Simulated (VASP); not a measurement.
All values below come from optB88-vdW, VASP's PBE PAW potentials (set 64) (plane waves; VASP).

A VASP calculation is set up with these files.

**POSCAR**
```
Cd
1
    1.4971070758    -2.5930658199     0.0000000000
    1.4971070758     2.5930658199    -0.0000000000
    0.0000000000    -0.0000000000     5.9129367518
Cd
2
Direct
  0.3333330000   0.6666670000   0.2500000000
  0.6666670000   0.3333330000   0.7500000000
```

### KPOINTS
```
k-points along high-symmetry lines
10
Line-mode
Reciprocal
  0.000000   0.000000   0.000000 ! GAMMA
 -0.000000   0.500000   0.000000 ! M

 -0.000000   0.500000   0.000000 ! M
 -0.333333   0.666667   0.000000 ! K

 -0.333333   0.666667   0.000000 ! K
  0.000000   0.000000   0.000000 ! GAMMA

  0.000000   0.000000   0.000000 ! GAMMA
  0.000000   0.000000   0.500000 ! A

  0.000000   0.000000   0.500000 ! A
 -0.000000   0.500000   0.500000 ! L

 -0.000000   0.500000   0.500000 ! L
 -0.333333   0.666667   0.500000 ! H

 -0.333333   0.666667   0.500000 ! H
  0.000000   0.000000   0.500000 ! A

 -0.000000   0.500000   0.500000 ! L
 -0.000000   0.500000   0.000000 ! M

 -0.333333   0.666667   0.500000 ! H
 -0.333333   0.666667   0.000000 ! K
```

INCAR:
```
# general
SYSTEM  =Cd
PREC    =Accurate
ENCUT   =520
LREAL   =F   # projection in real space or not
LASPH   =T   # aspherical one-centre terms
ICHARG  =11

# electronic loop
EDIFF   =1E-7   # SCF stop (eV)
NELM    =100   # most electronic steps
ALGO    =Normal   # blocked Davidson
LMAXMIX =4   # l cut-off of mixed one-centre charges

# smearing
ISMEAR  =0
SIGMA   =0.05   # width (eV)

# functional
GGA     =BO
LUSE_VDW=T
AGGAC   =0.0
PARAM1  =0.1833333333
PARAM2  =0.22

# output
LWAVE   =F
LCHARG  =F
LORBIT  =11   # lm-projected
```

POTCAR, in this order: Cd (PBE.64 set). Program: vasp_std. Read from the step before: CHGCAR.

Output of the run:

OSZICAR:
```
       N       E                     dE             d eps       ncg     rms          rms(c)
DAV:   1     0.173921827394E+03    0.17392E+03   -0.13476E+04  2880   0.149E+03
DAV:   2     0.954337197565E+01   -0.16438E+03   -0.16020E+03  3008   0.371E+02
DAV:   3     0.606813396271E+01   -0.34752E+01   -0.34658E+01  3440   0.637E+01
DAV:   4     0.606377056388E+01   -0.43634E-02   -0.43633E-02  3352   0.206E+00
DAV:   5     0.606375533174E+01   -0.15232E-04   -0.15232E-04  3472   0.109E-01
DAV:   6     0.606375524348E+01   -0.88263E-07   -0.88604E-07  3408   0.751E-03
   1 F= 0.60637552E+01 E0= 0.60653649E+01  d E =-.321938E-02
```

OUTCAR:
```
 val. band max:        2.6199768550   @ k =   0.0000   0.5000   0.3889

 cond. band min:       2.6349463625   @ k =  -0.3333   0.6667   0.0000



 k-point     1 :       0.0000    0.0000    0.0000
  band No.  band energies     occupation
      1      -7.3477      2.00000
      2      -7.1760      2.00000
      3      -6.7869      2.00000
      4      -6.7869      2.00000
      5      -6.7529      2.00000
      6      -6.7529      2.00000
      7      -6.2575      2.00000
      8      -6.2575      2.00000
      9      -6.0846      2.00000
     10      -6.0846      2.00000
     11      -6.0207      2.00000
     12      -1.1963      2.00000
     13      -0.3985      2.00000
     14      11.4121      0.00000
     15      15.8060      0.00000
     16      17.2591      0.00000

 k-point     2 :       0.0000    0.0556    0.0000
  band No.  band energies     occupation
      1      -7.3160      2.00000
      2      -7.1475      2.00000
      3      -6.7983      2.00000
      4      -6.7637      2.00000
      5      -6.7593      2.00000
      6      -6.7259      2.00000
      7      -6.2799      2.00000
      8      -6.2661      2.00000
      9      -6.1214      2.00000
     10      -6.0852      2.00000
     11      -5.9549      2.00000
     12      -1.1493      2.00000
     13      -0.2854      2.00000
     14      11.5086      0.00000
     15      15.7676      0.00000
     16      15.8893      0.00000

 k-point     3 :       0.0000    0.1111    0.0000
  band No.  band energies     occupation
      1      -7.2356      2.00000
      2      -7.0803      2.00000
      3      -6.8266      2.00000
      4      -6.7848      2.00000
      5      -6.6790      2.00000
      6      -6.6477      2.00000
      7      -6.3497      2.00000
      8      -6.2899      2.00000
      9      -6.2156      2.00000
     10      -6.0877      2.00000
     11      -5.7440      2.00000
     12      -1.0031      2.00000
     13       0.0425      2.00000
     14      11.7892      0.00000
...
```

The density is held fixed in this step, so its total energy and stress have no physical meaning. Cd is a metal: the "val. band max" and "cond. band min" in the output are only levels next to the Fermi level at the sampled k-points, and the small distance between them is no band gap.

The compound is Cd in the hcp structure. It was relaxed first, which changed the volume by +6 %.
